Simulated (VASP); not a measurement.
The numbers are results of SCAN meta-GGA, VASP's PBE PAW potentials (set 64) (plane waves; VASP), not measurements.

VASP input:

### INCAR
```
ALGO = All
EDIFF = 1E-6
ENCUT = 520
ISMEAR = 0
ISPIN = 2
ISYM = 0
LASPH = .TRUE.
LCHARG = .FALSE.
LMAXMIX = 4
LMIXTAU = .TRUE.
LORBIT = 10
LREAL = .FALSE.
LWAVE = .FALSE.
MAGMOM = 3
METAGGA = SCAN
NELM = 200
NUPDOWN = 3
PREC = Normal
SIGMA = 0.01
SYSTEM = Sb atom
```

**POSCAR**
```
Sb atom
1
   12.0000000000     0.0000000000     0.0000000000
    0.0000000000    12.5000000000     0.0000000000
    0.0000000000     0.0000000000    13.0000000000
Sb
1
Direct
  0.0000000000   0.0000000000   0.0000000000
```

File KPOINTS:
```
Automatic mesh
0
gamma
1 1 1
```

POTCAR, in this order: Sb (PBE.64 set). Program: vasp_gam. Read from the step before: WAVECAR.

The resulting files:

OUTCAR:
```
 ion  position               nearest neighbor table
   1  0.000  0.000  0.000-
 Subroutine IBZKPT returns following result:
 Found      1 irreducible k-points:

 Following reciprocal coordinates:
            Coordinates               Weight
  0.000000  0.000000  0.000000      1.000000
   k-points           NKPTS =      1   k-points in BZ     NKDIM =      1   number of bands    NBANDS=      8
   number of dos      NEDOS =    301   number of ions     NIONS =      1
   total plane-waves  NPLWV = 392000
   dimension x,y,z NGX =    70 NGY =   70 NGZ =   80
   dimension x,y,z NGXF=   140 NGYF=  140 NGZF=  160
   ions per type =               1
   PREC   = normal    normal or accurate (medium, high low for compatibility)
   ISTART =      1    job   : 0-new  1-cont  2-samecut
   ICHARG =      0    charge: 1-file 2-atom 10-const
   ISPIN  =      2    spin polarized calculation?
   LNONCOLLINEAR =      F non collinear calculations
   LSORBIT =      F    spin-orbit coupling
   INIWAV =      1    electr: 0-lowe 1-rand  2-diag
   ENCUT  =  520.0 eV  38.22 Ry    6.18 a.u.  22.31 23.24 24.17*2*pi/ulx,y,z
   NELM   =    200;   NELMIN=  2; NELMDL=  0     # of ELM steps
   EDIFF  = 0.1E-05   stopping-criterion for ELM
   LREAL  =      F    real-space projection
...
```

### OSZICAR
```
       N       E                     dE             d eps       ncg     rms           ort
SDA:   1    -0.344202379180E+02   -0.34420E+02    0.00000E+00     8   0.475E-01   0.000E+00
CGA:   2    -0.344360307120E+02   -0.15793E-01   -0.15706E-01     8   0.868E-02   0.890E-03
CGA:   3    -0.344392644923E+02   -0.32338E-02   -0.31522E-02     8   0.282E-02   0.546E-03
CGA:   4    -0.344403322326E+02   -0.10677E-02   -0.10359E-02     8   0.654E-03   0.252E-03
CGA:   5    -0.344405869291E+02   -0.25470E-03   -0.24572E-03     8   0.120E-03   0.857E-04
CGA:   6    -0.344406389758E+02   -0.52047E-04   -0.50580E-04     8   0.276E-04   0.104E-04
SDA:   7    -0.344406515900E+02   -0.12614E-04   -0.16917E-04     8   0.158E-04  -0.141E-04
CGA:   8    -0.344406563349E+02   -0.47450E-05   -0.47889E-05     8   0.238E-05  -0.323E-05
SDA:   9    -0.344406579892E+02   -0.16542E-05   -0.16219E-05     8   0.109E-05  -0.977E-06
SDA:  10    -0.344406580463E+02   -0.57171E-07   -0.71781E-06     8   0.316E-05  -0.176E-05
   1 F= -.34440658E+02 E0= -.34440658E+02  d E =-.975550E-32  mag=     3.0000
```

### OUTCAR
```
------------------------ aborting loop because EDIFF is reached ----------------------------------------
  FORCE on cell =-STRESS in cart. coord.  units (eV):
  Direction    XX          YY          ZZ          XY          YZ          ZX
  --------------------------------------------------------------------------------------
  Total        0.0018424     -0.0015003     -0.0014828      0.0000005     -0.0000305      0.0000107
  in kB        0.0015138     -0.0012327     -0.0012183      0.0000004     -0.0000250      0.0000088
  external PRESSURE =      -0.0003124 kB  Pullay stress =       0.0000000 kB
  volume of cell :     1950.00
      direct lattice vectors                 reciprocal lattice vectors
    12.000000000  0.000000000  0.000000000     0.083333333  0.000000000  0.000000000
     0.000000000 12.500000000  0.000000000     0.000000000  0.080000000  0.000000000
     0.000000000  0.000000000 13.000000000     0.000000000  0.000000000  0.076923077
 POSITION                                       TOTAL-FORCE (eV/Angst)
 -----------------------------------------------------------------------------------
      0.00000      0.00000      0.00000         0.000004     -0.000003      0.000004
 -----------------------------------------------------------------------------------
    total drift:                                0.000004     -0.000003      0.000004
  FREE ENERGIE OF THE ION-ELECTRON SYSTEM (eV)
  ---------------------------------------------------
  free  energy   TOTEN  =       -34.4406580463 eV

  energy  without entropy=      -34.4406580463  energy(sigma->0) =      -34.44065805

 total charge

# of ion       s       p       d       tot
------------------------------------------
    1        1.221   1.082   0.000   2.302

 magnetization (x)

# of ion       s       p       d       tot
------------------------------------------
    1       -0.009   1.082   0.000   1.072
```
(Selected blocks of OUTCAR.)

The atom is in its quartet ground state, 5s² 5p³, with three unpaired p electrons as Hund's rule has it.

The cell is a free atom in a box.
